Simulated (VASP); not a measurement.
Here is the system:

```
KI
1.0
    0.00000     3.51012     3.51012
    3.51012     0.00000     3.51012
    3.51012     3.51012     0.00000
K I
1 1
Direct
  0.00000   0.00000   0.00000
  0.50000   0.50000   0.50000
```

Computed with PBEsol GGA, VASP's PBE PAW potentials (set 64) (plane waves; VASP 6.6.1). Settings: 480 eV cut-off, 6×6×6 Γ-centred mesh, Gaussian smearing of 0.050 eV, potentials K_sv I.

Stress in GPa, positive for a compressed cell; the cube axes lie along x, y and z, and the ions stay on their sites.

| strain | σxx | σyy | σzz |
|---|---|---|---|
| none | -0.03 | -0.03 | -0.03 |
| εxx = +0.5 %, εzz = +0.5 % | -0.19 | -0.07 | -0.19 |
| εxx = -0.5 %, εyy = -0.5 %, εzz = -0.5 % | 0.16 | 0.16 | 0.16 |

### Question
Fit C11 and C12 to these rows, and predict the stress for εxx = -4.0 %, εyy = -4.0 %.

### Answer
Least squares on Δσ_i = −C11 ε_i − C12 (ε_j + ε_k) over all components shown gives C11 = 28 GPa and C12 = 4 GPa, and so σxx, σyy, σzz = 1.29, 1.29, 0.33 GPa. The run gave 1.76, 1.76, 0.26 GPa; the difference holds the non-linear terms and numerical noise.

Left out are shears, moved atoms, failed runs and, from the fit, strains over 2.5 %.

The compound is KI in the rock salt structure.
